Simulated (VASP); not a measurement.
ZnCdO2:

```
Cd Zn O
1.0
     3.42506    0.00000    0.00000
    -1.71253    2.96619    0.00000
     0.00000    0.00000    5.52485
Cd Zn O
1 1 2
Cartesian
  1.7125 0.9887 2.7657
  0.0000 1.9775 0.0033
  1.7125 0.9887 4.8603
  0.0000 1.9775 2.0979
```

The cell comes from a database or a generator and needn't be the stable form of this composition.

```yaml
Program: VASP 6.6.1
Task: relaxation of cell and atoms
Functional: PBEsol
Potentials_or_basis: VASP PAW PBE potentials, release 64 (Cd, Zn, O)
Cutoff: 600 eV
k_mesh: 3 × 3 × 2
Occupations: gaussian, width 0.02 eV
Spin: no spin polarisation
```

At the start: pressure 2.9 GPa; volume 14.03 Å³/atom.

**Question.** How do energy, volume and symmetry change on relaxing?

**Answer.** Over 15 steps the energy falls by 81.1 meV/atom and the volume is 13.96 Å³/atom (-0.5 %); space group P3m1 (No. 156, to 0.05 Å).

Step by step:
| step | energy change (eV) | largest force (eV/Å) | pressure (GPa) | volume (Å³) |
| --- | --- | --- | --- | --- |
| 1 | 0.0000 | 2.0297 | 2.89 | 56.13 |
| 2 | -0.2462 | 0.7845 | -3.41 | 58.21 |
| 3 | -0.2546 | 0.4765 | -4.50 | 58.69 |
| 4 | -0.3010 | 0.4830 | 1.14 | 55.69 |
| 5 | -0.3047 | 0.3565 | -0.34 | 56.31 |
| 6 | -0.3156 | 0.2022 | 0.21 | 55.90 |
| 7 | -0.3167 | 0.2075 | 0.49 | 55.72 |
| 8 | -0.3198 | 0.1365 | -0.22 | 55.96 |
| 9 | -0.3200 | 0.1450 | -0.39 | 56.03 |
| 10 | -0.3224 | 0.0583 | -0.04 | 55.84 |
| 11 | -0.3230 | 0.1011 | 0.28 | 55.68 |
| 12 | -0.3242 | 0.0635 | 0.05 | 55.80 |
| 13 | -0.3242 | 0.0631 | 0.01 | 55.80 |
| 14 | -0.3241 | 0.0644 | 0.04 | 55.79 |
| 15 | -0.3243 | 0.0133 | -0.09 | 55.84 |

Final structure:
```cif
data_structure
_symmetry_space_group_name_H-M 'P 1'
_symmetry_Int_Tables_number 1
_cell_length_a 3.3881
_cell_length_b 3.3881
_cell_length_c 5.6173
_cell_angle_alpha 90.000
_cell_angle_beta 90.000
_cell_angle_gamma 120.000
_cell_volume 55.84
loop_
_atom_site_label
_atom_site_type_symbol
_atom_site_fract_x
_atom_site_fract_y
_atom_site_fract_z
_atom_site_occupancy
Cd1 Cd 0.66667 0.33333 0.51098 1
Zn1 Zn 0.33333 0.66667 0.00083 1
O1 O 0.66667 0.33333 0.90238 1
O2 O 0.33333 0.66667 0.34643 1
```

Caveat: the k mesh is coarse (spacing up to 0.71 Å⁻¹), so the values aren't converged; the PAW data sets were made with another functional, which shifts forces and pressure a little.

The PBEsol cell relaxation behind this (4 atoms in its input) needed 1.7 min on one MPI rank of Intel Xeon Platinum 8375C (Ice Lake). Command: `mpirun -np 1 vasp_std > vasp.out`. The host was shared with other jobs, which can slow a run.
